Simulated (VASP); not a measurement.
VASP runs on FeAl (CsCl type) share one base input (PBE GGA, plane waves, VASP's PBE PAW potentials (set 64)) and change the settings named in each case.

POSCAR:
```
FeAl
2.910
  1.0000000000   0.0000000000   0.0000000000
  0.0000000000   1.0000000000   0.0000000000
  0.0000000000   0.0000000000   1.0000000000
Al Fe
1 1
direct
  0.5000000000   0.5000000000   0.5000000000
  0.0000000000   0.0000000000   0.0000000000
```

**KPOINTS**
```
Automatic mesh
0
gamma
 10 10 10
0 0 0
```

INCAR:
```
ALGO = Normal
EDIFF = 1E-7
ENCUT = 550
GGA = PE
ISIF = 2
ISMEAR = 1
LASPH = T
LCHARG = F
LMAXMIX = 4
LREAL = F
LWAVE = F
NELM = 100
PREC = Accurate
SIGMA = 0.1
SYSTEM = FeAl
```

POTCAR, in this order: Al Fe (PBE.64 set). Program: vasp_std.

```json
[
 {"change": "base run", "P (GPa)": "-7.09", "electronic steps": "14"},
 {"change": "NBANDS = 7, NEDOS = 601", "P (GPa)": "-7.09", "electronic steps": "14"},
 {"change": "NBANDS = 8, NEDOS = 601", "P (GPa)": "-7.09", "electronic steps": "14"},
 {"change": "NBANDS = 10, NEDOS = 601", "P (GPa)": "-7.10", "electronic steps": "14"},
 {"change": "NBANDS = 14, NEDOS = 601", "P (GPa)": "-7.10", "electronic steps": "14"},
 {"change": "NBANDS = 22, NEDOS = 601", "P (GPa)": "-7.10", "electronic steps": "14"},
 {"change": "NBANDS = 38, NEDOS = 601", "P (GPa)": "-7.07", "electronic steps": "12"},
 {"change": "NBANDS = 70, NEDOS = 601", "P (GPa)": "-7.09", "electronic steps": "14"},
 {"change": "NBANDS = 134, NEDOS = 601", "P (GPa)": "-7.09", "electronic steps": "14"}
]
```

The compound is FeAl in the CsCl type structure. The cell was not relaxed at this level. The run is not spin-polarised, so no magnetic state was tried. The electron count is odd and the run is not spin-polarised, which forces a metal.
